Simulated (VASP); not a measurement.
# CaSe (P1) in VASP: single point with PBE

Aim: the single point of CaSe with PBE.

Program: VASP 6.6.1. These are calculated values, not measurements. Logs are shortened: lines on timing, memory, paths and dates and some standing lists are left out, and cuts for length are marked.

### Step 1. The cell of the first run

The typed cell holds 16 atoms: a = 7.270 Å, b = 7.270 Å, c = 7.270 Å, α = 90.00°, β = 90.00°, γ = 90.00°.

### Step 2. Single point, PBE

Input file INCAR:

```
PREC = Accurate
ENCUT = 520
EDIFF = 1E-7
ISMEAR = -1
SIGMA = 0.02
LREAL = Auto
LASPH = T
NELM = 60
ALGO = Normal
ISIF = 2
LWAVE = F
LCHARG = F
GGA = PE
NBANDS = 78
```

Input file KPOINTS:

```
regular mesh
0
Gamma
  2 2 2
```

Input file POSCAR:

```
CaSe
1.0
    7.2695698378      0.0000000000      0.0000000000
    0.0000000000      7.2695698378      0.0000000000
    0.0000000000      0.0000000000      7.2695698378
Ca Se
8 8
Direct
   -0.0210698849     -0.0024067449      0.0039895070
    0.0069324597     -0.0171669030      0.5012266312
    0.0015355792      0.4979670160      0.0086065615
    0.0036509726      0.4779595048      0.5057117659
    0.4820626362     -0.0002725058     -0.0222113555
    0.5085725954     -0.0000755203      0.4857182858
    0.4993010702      0.5093503581      0.0037779402
    0.5004888984      0.5048851695      0.5084391625
    0.2541798265      0.2498744823      0.2512602590
    0.2421771906      0.2505016171      0.7453329593
    0.2504351758      0.7641391615      0.2552157887
    0.2592004812      0.7595735543      0.7536278105
    0.7493432378      0.2496593389      0.2601904985
    0.7348033129      0.2569307458      0.7743891490
    0.7496479326      0.7353135219      0.2331047143
    0.7696145886      0.7491106244      0.7292853798
```

Potentials or basis: VASP PAW PBE potentials, release 64 (Ca_sv, Se).

Run with:

```sh
cat potpaw_PBE.64/Ca_sv/POTCAR potpaw_PBE.64/Se/POTCAR > POTCAR
mpirun -np 1 vasp_std > vasp.out
```

OUTCAR:

```text
PREC = Accurate
   ENCUT = 520
   EDIFF = 1E-7
   ISMEAR = -1
   LREAL = Auto
   LASPH = T
   NELM = 60
   ISIF = 2
   GGA = PE

 ion  position               nearest neighbor table
   1  0.979  0.998  0.004-
   2  0.007  0.983  0.501-  16 2.93  11 2.98
   3  0.002  0.498  0.009-
   4  0.004  0.478  0.506-  10 2.96
   5  0.482  1.000  0.978-  12 2.89
   6  0.509  1.000  0.486-
   7  0.499  0.509  0.004-  15 2.96
   8  0.500  0.505  0.508-
   9  0.254  0.250  0.251-
  10  0.242  0.251  0.745-   4 2.96
  11  0.250  0.764  0.255-   2 2.98
  12  0.259  0.760  0.754-   5 2.89
  13  0.749  0.250  0.260-
  14  0.735  0.257  0.774-
  15  0.750  0.735  0.233-   7 2.96
  16  0.770  0.749  0.729-   2 2.93

  LATTYP: Found a simple cubic cell.
 ALAT       =     7.2695698378

  Lattice vectors:

 A1 = (   7.2695698378,   0.0000000000,   0.0000000000)
 A2 = (   0.0000000000,   7.2695698378,   0.0000000000)
 A3 = (   0.0000000000,   0.0000000000,   7.2695698378)

Analysis of symmetry for initial positions (statically):
=====================================================================
 Subroutine PRICEL returns:
 Original cell was already a primitive cell.

 Routine SETGRP: Setting up the symmetry group for a
 simple cubic supercell.

 Subroutine GETGRP returns: Found  1 space group operations
 (whereof  1 operations were pure point group operations)
 out of a pool of 48 trial point group operations.

The static configuration has the point symmetry C_1 .

Analysis of symmetry for dynamics (positions and initial velocities):
=====================================================================
 Subroutine PRICEL returns:
 Original cell was already a primitive cell.

 Routine SETGRP: Setting up the symmetry group for a
 simple cubic supercell.

 Subroutine GETGRP returns: Found  1 space group operations
 (whereof  1 operations were pure point group operations)
 out of a pool of 48 trial point group operations.

The dynamic configuration has the point symmetry C_1 .

 Subroutine INISYM returns: Found  1 space group operations
 (whereof  1 operations are pure point group operations),
 and found     1 'primitive' translations

----------------------------------------------------------------------------------------

                                     Primitive cell

  volume of cell :     384.1724

  direct lattice vectors                    reciprocal lattice vectors
     7.269569838  0.000000000  0.000000000     0.137559721  0.000000000  0.000000000
     0.000000000  7.269569838  0.000000000     0.000000000  0.137559721  0.000000000
     0.000000000  0.000000000  7.269569838     0.000000000  0.000000000  0.137559721

  length of vectors
     7.269569838  7.269569838  7.269569838     0.137559721  0.137559721  0.137559721

  position of ions in fractional coordinates (direct lattice)
     0.978930115  0.997593255  0.003989507
     0.006932460  0.982833097  0.501226631
     0.001535579  0.497967016  0.008606562
     0.003650973  0.477959505  0.505711766
     0.482062636  0.999727494  0.977788645
     0.508572595  0.999924480  0.485718286
[... 8 lines left out ...]
     0.749647933  0.735313522  0.233104714
     0.769614589  0.749110624  0.729285380

  ion indices of the primitive-cell ions
   primitive index   ion index
                 1           1
                 2           2
                 3           3
                 4           4
                 5           5
                 6           6
[... 8 lines left out ...]
                15          15
                16          16

----------------------------------------------------------------------------------------

 KPOINTS: regular mesh

Automatic generation of k-mesh.
 Grid dimensions read from file:
 generate k-points for:    2    2    2

 Generating k-lattice:

  Cartesian coordinates                     Fractional coordinates (reciprocal lattice)
     0.068779861  0.000000000  0.000000000     0.500000000  0.000000000  0.000000000
     0.000000000  0.068779861  0.000000000     0.000000000  0.500000000  0.000000000
     0.000000000  0.000000000  0.068779861     0.000000000  0.000000000  0.500000000

  Length of vectors
     0.068779861  0.068779861  0.068779861

  Shift w.r.t. Gamma in fractional coordinates (k-lattice)
     0.000000000  0.000000000  0.000000000

 Subroutine IBZKPT returns following result:
 ===========================================

 Found      8 irreducible k-points:

 Following reciprocal coordinates:
            Coordinates               Weight
  0.000000  0.000000  0.000000      1.000000
  0.500000  0.000000  0.000000      1.000000
  0.000000  0.500000  0.000000      1.000000
  0.000000  0.000000  0.500000      1.000000
  0.500000  0.500000  0.000000      1.000000
  0.000000  0.500000  0.500000      1.000000
  0.500000  0.000000  0.500000      1.000000
  0.500000  0.500000  0.500000      1.000000
   k-points           NKPTS =      8   k-points in BZ     NKDIM =      8   number of bands    NBANDS=     78
   number of dos      NEDOS =    301   number of ions     NIONS =     16
   total plane-waves  NPLWV = 157464
   dimension x,y,z NGX =    54 NGY =   54 NGZ =   54
   dimension x,y,z NGXF=   108 NGYF=  108 NGZF=  108
   ions per type =               8   8
   NGX,Y,Z   is equivalent  to a cutoff of  12.35, 12.35, 12.35 a.u.
   NGXF,Y,Z  is equivalent  to a cutoff of  24.70, 24.70, 24.70 a.u.
 SYSTEM =  unknown system
   PREC   = accura    normal or accurate (medium, high low for compatibility)
   ISTART =      0    job   : 0-new  1-cont  2-samecut
   ICHARG =      2    charge: 1-file 2-atom 10-const
   ISPIN  =      1    spin polarized calculation?
   LNONCOLLINEAR =      F non collinear calculations
   LSORBIT =      F    spin-orbit coupling
   LASPH  =      T    aspherical Exc in radial PAW
   ENCUT  =  520.0 eV  38.22 Ry    6.18 a.u.  13.52 13.52 13.52*2*pi/ulx,y,z
   NELM   =     60;   NELMIN=  2; NELMDL= -5     # of ELM steps
   EDIFF  = 0.1E-06   stopping-criterion for ELM
   LREAL  =      T    real-space projection
   EDIFFG = 0.1E-05   stopping-criterion for IOM
   NSW    =      0    number of steps for IOM
   IBRION =     -1    ionic relax: 0-MD 1-quasi-New 2-CG
   NFREE  =      0    steps in history (QN), initial steepest desc. (CG)
   ISIF   =      2    stress and relaxation
   ISYM   =      2    0-nonsym 1-usesym 2-fastsym
   POTIM  = 0.5000    time-step for ionic-motion
   TEBEG  =    0.0;   TEEND  =   0.0 temperature during run
   PSTRESS=    0.0 pullay stress
   NELECT =     128.0000    total number of electrons
   NUPDOWN=      -1.0000    fix difference up-down
   EMIN   =  10.00;   EMAX   =-10.00  energy-range for DOS
   EFERMI =   0.00;   METHOD = LEGACY
   ISMEAR =    -1;   SIGMA  =   0.02  broadening in eV -4-tet -1-fermi 0-gaus
   EFERMI_NEDOS =   21; number of points for ismear=-14 and -15
   IALGO  =     38    algorithm
   IMIX   =      4    mixing-type and parameters
     AMIX     =   0.40;   BMIX     =  1.00
     AMIX_MAG =   1.60;   BMIX_MAG =  1.00
  volume/ion in A,a.u.               =      24.01       162.03
  Fermi-wavevector in a.u.,A,eV,Ry     =   1.134931  2.144709 17.525233  1.288068
  Thomas-Fermi vector in A             =   2.271635
   LORBIT       =      0    0 simple, 1 ext, 2 COOP (PROOUT), +10 PAW based schemes
   GGA     = PE    functional components
   LHFCALC =     F    Hartree Fock is set to
   AEXX    =    0.0000 exact exchange contribution
   IVDW    =     0    specifies the selected vdW correction
   LEPSILON=     F    determine dielectric tensor
   LRPA    =     F    only Hartree local field effects (RPA)
 non-spin polarized calculation
  energy-cutoff  :      520.00
  volume of cell :      384.17
 maximum number of plane-waves:     10395
   NGX = 27   NGY = 27   NGZ = 27

 number of electron     127.9999998 magnetization

 Free energy of the ion-electron system (eV)
  ---------------------------------------------------
  ext. energy  EPLUGINS =         0.00000000
  ---------------------------------------------------
  free energy    TOTEN  =       -69.85745376 eV

  energy without entropy =      -69.85745376  energy(sigma->0) =      -69.85745376

 E-fermi :   4.6077     XC(G=0):  -9.5678

 val. band max:        4.1490521227   @ k =   0.0000   0.0000   0.0000
 cond. band min:       5.0694380944   @ k =   0.0000   0.0000   0.0000
 fundamental gap:      0.9203859717
 Fermi energy:         4.6076534016

 k-point     1 :       0.0000    0.0000    0.0000
  band No.  band energies     occupation
      1     -37.0893      2.00000
      2     -37.0649      2.00000
      3     -37.0526      2.00000
      4     -37.0399      2.00000
      5     -37.0047      2.00000
      6     -36.9825      2.00000
[... 68 lines left out ...]
     75       7.1930      0.00000
     76       7.2198      0.00000

 k-point     2 :       0.5000    0.0000    0.0000
  band No.  band energies     occupation
      1     -37.0889      2.00000
      2     -37.0645      2.00000
      3     -37.0522      2.00000
      4     -37.0395      2.00000
      5     -37.0051      2.00000
      6     -36.9830      2.00000
[... 68 lines left out ...]
     75       7.5665      0.00000
     76       7.5782      0.00000

 k-point     3 :       0.0000    0.5000    0.0000
  band No.  band energies     occupation
      1     -37.0886      2.00000
      2     -37.0599      2.00000
      3     -37.0576      2.00000
      4     -37.0406      2.00000
      5     -37.0040      2.00000
      6     -36.9816      2.00000
[... 384 lines left out ...]
     75       6.9516      0.00000
     76       7.0417      0.00000

 k-point     8 :       0.5000    0.5000    0.5000
  band No.  band energies     occupation
      1     -37.0878      2.00000
      2     -37.0592      2.00000
      3     -37.0565      2.00000
      4     -37.0399      2.00000
      5     -37.0051      2.00000
      6     -36.9825      2.00000
[... 68 lines left out ...]
     75       7.1042      0.00000
     76       7.1138      0.00000
 [bands above 76 left out]

------------------------ aborting loop because EDIFF is reached ----------------------------------------

  FORCE on cell =-STRESS in cart. coord.  units (eV):
  Direction    XX          YY          ZZ          XY          YZ          ZX
  --------------------------------------------------------------------------------------
  -------------------------------------------------------------------------------------
  Total        3.5492464      3.2149689      4.2940515      0.2668715      0.2107417     -0.0280705
  in kB       14.8020066     13.4079141     17.9081897      1.1129782      0.8788908     -0.1170669
  external PRESSURE =      15.3727035 kB  Pullay stress =       0.0000000 kB

 VOLUME and BASIS-vectors are now :
 -----------------------------------------------------------------------------
  energy-cutoff  :      520.00
  volume of cell :      384.17
      direct lattice vectors                 reciprocal lattice vectors
     7.269569838  0.000000000  0.000000000     0.137559721  0.000000000  0.000000000
     0.000000000  7.269569838  0.000000000     0.000000000  0.137559721  0.000000000
     0.000000000  0.000000000  7.269569838     0.000000000  0.000000000  0.137559721

 POSITION                                       TOTAL-FORCE (eV/Angst)
 -----------------------------------------------------------------------------------
      7.11640      7.25207      0.02900         0.101645      0.106107      0.022572
      0.05040      7.14477      3.64370         0.113344      0.149086     -0.094066
      0.01116      3.62001      0.06257         0.065121     -0.075451     -0.038036
      0.02654      3.47456      3.67631        -0.073735      0.061482     -0.081147
      3.50439      7.26759      7.10810         0.019046      0.243691      0.326988
      3.69710      7.26902      3.53096        -0.011076      0.125603     -0.093160
[... 8 lines left out ...]
      5.44962      5.34541      1.69457        -0.167139      0.179370     -0.202138
      5.59477      5.44571      5.30159        -0.075519      0.090121     -0.139878
 -----------------------------------------------------------------------------------
    total drift:                                0.003657     -0.000537      0.005512

  FREE ENERGIE OF THE ION-ELECTRON SYSTEM (eV)
  ---------------------------------------------------
  free  energy   TOTEN  =       -69.8574537558 eV

  energy  without entropy=      -69.8574537557  energy(sigma->0) =      -69.85745376
```

Wall time 9.5 min (1 thread of Intel Xeon Platinum 8488C (Sapphire Rapids), shared host); peak memory 0.46 GiB.

Results:

```yaml
Free_energy: -69.8575 eV
Pressure: 1.5 GPa
Largest_force: 0.633 eV/Å
Band_gap_on_the_k_mesh: 0.92 eV
```

Forces on the atoms (eV/Å):
```
Ca   0.102  0.106  0.023
Ca   0.113  0.149 -0.094
Ca   0.065 -0.075 -0.038
Ca  -0.074  0.061 -0.081
Ca   0.019  0.244  0.327
Ca  -0.011  0.126 -0.093
Ca  -0.075 -0.206  0.118
Ca   0.005 -0.111 -0.111
Se   0.049  0.293 -0.330
Se  -0.266  0.032 -0.123
Se  -0.121 -0.222  0.104
Se   0.210 -0.356  0.172
Se   0.277 -0.294  0.487
Se  -0.050 -0.015 -0.018
Se  -0.167  0.179 -0.202
Se  -0.076  0.090 -0.140
```

Levels at points of the mesh, in eV from the valence-band top:
```
           k point  band 60  band 61  band 62  band 63  band 64  band 65  band 66  band 67  band 68  band 69
(0.00, 0.00, 0.00)    -0.78    -0.75    -0.11    -0.08     0.00     0.92     1.00     1.10     1.28     1.34
(0.50, 0.00, 0.00)    -0.84    -0.62    -0.56    -0.50    -0.50     1.61     1.63     1.88     1.90     1.94
(0.00, 0.50, 0.00)    -0.81    -0.62    -0.59    -0.49    -0.47     1.61     1.65     1.85     1.91     1.94
(0.00, 0.00, 0.50)    -0.82    -0.64    -0.61    -0.50    -0.48     1.61     1.62     1.87     1.89     1.96
(0.50, 0.50, 0.00)    -1.98    -0.77    -0.74    -0.64    -0.60     2.10     2.12     2.15     2.19     2.49
(0.00, 0.50, 0.50)    -1.95    -0.79    -0.77    -0.72    -0.60     2.11     2.13     2.16     2.19     2.50
(0.50, 0.00, 0.50)    -1.95    -0.85    -0.75    -0.69    -0.62     2.10     2.12     2.16     2.20     2.49
(0.50, 0.50, 0.50)    -2.41    -2.39    -2.37    -2.36    -2.31     2.74     2.77     2.78     2.79     2.84
```

Caveat: the k points lie up to 0.43 Å⁻¹ apart; the atoms stand as in a frame of molecular dynamics; the structure was generated, so it needn't be the stable form of CaSe.
